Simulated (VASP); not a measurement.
Output of a VASP run:

File OUTCAR:
```
 ion  position               nearest neighbor table
   1  0.000  0.000  0.000-   2 2.62   2 2.62   2 2.62   2 2.62
   2  0.250  0.250  0.250-   1 2.62   1 2.62   1 2.62   1 2.62
  LATTYP: Found a face centered cubic cell.
 ALAT       =     6.0613217630
 Subroutine PRICEL returns:
 Original cell was already a primitive cell.
 Subroutine GETGRP returns: Found 24 space group operations
The static configuration has the point symmetry T_d .
The dynamic configuration has the point symmetry T_d .
 Subroutine INISYM returns: Found 24 space group operations
 Subroutine IBZKPT returns following result:
 Found     72 irreducible k-points:

 Following reciprocal coordinates:
            Coordinates               Weight
  0.000000  0.000000  0.000000      1.000000
  0.083333  0.000000  0.000000      8.000000
  0.166667  0.000000  0.000000      8.000000
  0.250000  0.000000  0.000000      8.000000
  0.333333  0.000000  0.000000      8.000000
  0.416667  0.000000  0.000000      8.000000
  0.500000  0.000000  0.000000      4.000000
  0.083333  0.083333  0.000000      6.000000
  0.166667  0.083333  0.000000     24.000000
  0.250000  0.083333  0.000000     24.000000
  0.333333  0.083333  0.000000     24.000000
  0.416667  0.083333  0.000000     24.000000
  0.500000  0.083333  0.000000     24.000000
 -0.416667  0.083333  0.000000     24.000000
 -0.333333  0.083333  0.000000     24.000000
 -0.250000  0.083333  0.000000     24.000000
 -0.166667  0.083333  0.000000     24.000000
 -0.083333  0.083333  0.000000     12.000000
  0.166667  0.166667  0.000000      6.000000
  0.250000  0.166667  0.000000     24.000000
  0.333333  0.166667  0.000000     24.000000
  0.416667  0.166667  0.000000     24.000000
  0.500000  0.166667  0.000000     24.000000
 -0.416667  0.166667  0.000000     24.000000
 -0.333333  0.166667  0.000000     24.000000
 -0.250000  0.166667  0.000000     24.000000
 -0.166667  0.166667  0.000000     12.000000
  0.250000  0.250000  0.000000      6.000000
  0.333333  0.250000  0.000000     24.000000
  0.416667  0.250000  0.000000     24.000000
  0.500000  0.250000  0.000000     24.000000
 -0.416667  0.250000  0.000000     24.000000
 -0.333333  0.250000  0.000000     24.000000
 -0.250000  0.250000  0.000000     12.000000
  0.333333  0.333333  0.000000      6.000000
  0.416667  0.333333  0.000000     24.000000
  0.500000  0.333333  0.000000     24.000000
 -0.416667  0.333333  0.000000     24.000000
 -0.333333  0.333333  0.000000     12.000000
  0.416667  0.416667  0.000000      6.000000
   k-points           NKPTS =     72   k-points in BZ     NKDIM =     72   number of bands    NBANDS=     13
   number of dos      NEDOS =    601   number of ions     NIONS =      2
   total plane-waves  NPLWV =  32768
   dimension x,y,z NGX =    32 NGY =   32 NGZ =   32
   dimension x,y,z NGXF=    64 NGYF=   64 NGZF=   64
   ions per type =               1   1
   PREC   = accura    normal or accurate (medium, high low for compatibility)
   ISTART =      0    job   : 0-new  1-cont  2-samecut
   ICHARG =      2    charge: 1-file 2-atom 10-const
   ISPIN  =      1    spin polarized calculation?
   LNONCOLLINEAR =      F non collinear calculations
   LSORBIT =      F    spin-orbit coupling
   INIWAV =      1    electr: 0-lowe 1-rand  2-diag
   ENCUT  =  520.0 eV  38.22 Ry    6.18 a.u.   7.97  7.97  7.97*2*pi/ulx,y,z
   NELM   =    100;   NELMIN=  2; NELMDL= -5     # of ELM steps
   EDIFF  = 0.1E-06   stopping-criterion for ELM
   LREAL  =      F    real-space projection
   NLSPLINE    = F    spline interpolate recip. space projectors
   LMAXMIX     =    6 max onsite mixed and CHGCAR
   VOSKOWN=      0    Vosko Wilk Nusair interpolation
   EDIFFG = 0.1E-05   stopping-criterion for IOM
   NSW    =      0    number of steps for IOM
   NBLOCK =      1;   KBLOCK =      1    inner block; outer block
   IBRION =     -1    ionic relax: 0-MD 1-quasi-New 2-CG
...
```

OSZICAR:
```
       N       E                     dE             d eps       ncg     rms          rms(c)
DAV:   1     0.116338626070E+03    0.11634E+03   -0.87588E+03  1888   0.124E+03
DAV:   2     0.964721470728E+00   -0.11537E+03   -0.10938E+03  2082   0.284E+02
DAV:   3    -0.433689504406E+01   -0.53016E+01   -0.52721E+01  2267   0.623E+01
DAV:   4    -0.438058748146E+01   -0.43692E-01   -0.43681E-01  2062   0.589E+00
DAV:   5    -0.438127209567E+01   -0.68461E-03   -0.68460E-03  2297   0.733E-01    0.891E+00
DAV:   6    -0.393625200378E+01    0.44502E+00   -0.93130E-01  2768   0.145E+01    0.697E+00
DAV:   7    -0.393349157172E+01    0.27604E-02   -0.17475E-01  1947   0.341E+00    0.342E+00
DAV:   8    -0.393353963670E+01   -0.48065E-04   -0.18586E-02  2047   0.197E+00    0.285E-01
DAV:   9    -0.393330749777E+01    0.23214E-03   -0.27540E-03  2212   0.852E-01    0.855E-02
DAV:  10    -0.393346020555E+01   -0.15271E-03   -0.34518E-04  1932   0.197E-01    0.838E-02
DAV:  11    -0.393350682273E+01   -0.46617E-04   -0.49903E-05  2102   0.725E-02    0.605E-02
DAV:  12    -0.393353509367E+01   -0.28271E-04   -0.57930E-05  1902   0.574E-02    0.162E-02
DAV:  13    -0.393353563760E+01   -0.54394E-06   -0.20842E-06  2357   0.132E-02    0.192E-03
DAV:  14    -0.393353621107E+01   -0.57346E-06   -0.13861E-06  1912   0.842E-03    0.342E-03
DAV:  15    -0.393353620782E+01    0.32469E-08   -0.60421E-08  1742   0.200E-03
   1 F= -.39335362E+01 E0= -.39335362E+01  d E =0.000000E+00
```

**OUTCAR**
```
------------------------ aborting loop because EDIFF is reached ----------------------------------------
  FORCE on cell =-STRESS in cart. coord.  units (eV):
  Direction    XX          YY          ZZ          XY          YZ          ZX
  --------------------------------------------------------------------------------------
  Total        0.0010461      0.0010461      0.0010461      0.0000000      0.0000000      0.0000000
  in kB        0.0301065      0.0301065      0.0301065      0.0000000      0.0000000      0.0000000
  external PRESSURE =       0.0301065 kB  Pullay stress =       0.0000000 kB
  volume of cell :       55.67
      direct lattice vectors                 reciprocal lattice vectors
     0.000000000  3.030660881  3.030660881    -0.164980517  0.164980517  0.164980517
     3.030660881  0.000000000  3.030660881     0.164980517 -0.164980517  0.164980517
     3.030660881  3.030660881  0.000000000     0.164980517  0.164980517 -0.164980517
  FREE ENERGIE OF THE ION-ELECTRON SYSTEM (eV)
  ---------------------------------------------------
  free  energy   TOTEN  =        -3.9335362078 eV

  energy  without entropy=       -3.9335362078  energy(sigma->0) =       -3.93353621

 total charge

# of ion       s       p       d       tot
------------------------------------------
    1        0.663   0.345   9.411  10.418
    2        1.349   2.297   0.000   3.646
--------------------------------------------------
tot          2.012   2.642   9.411  14.064
```
(Selected blocks of OUTCAR.)

File POSCAR:
```
HgS
1
    0.0000000000     3.0306608815     3.0306608815
    3.0306608815     0.0000000000     3.0306608815
    3.0306608815     3.0306608815     0.0000000000
Hg S
1 1
Direct
  0.0000000000   0.0000000000   0.0000000000
  0.2500000000   0.2500000000   0.2500000000
```

Write an INCAR and KPOINTS that could have produced this output.

Several could match; the one computed here: the input of the run itself, revPBE GGA, plane waves, VASP's PBE PAW potentials (set 64).

INCAR:
```
SYSTEM = HgS
PREC = Accurate; ENCUT = 520; LREAL = .FALSE.
LASPH = .TRUE.
EDIFF = 1E-7; NELM = 100; ALGO = Normal
LMAXMIX = 6
ISMEAR = -5
GGA = RE
ISIF = 2
LWAVE = .FALSE.; LCHARG = .TRUE.; LORBIT = 11
NEDOS = 601
```

File KPOINTS:
```
Automatic mesh
0
Gamma
12 12 12
0 0 0
```

POTCAR, in this order: Hg S (PBE.64 set). Program: vasp_std.

For a metal the tetrahedron method with Blöchl corrections gives inexact stress and forces.

The compound is HgS in the zinc blende structure, metacinnabar; cinnabar is the stable form. It was relaxed first, which changed the volume by +11 %.
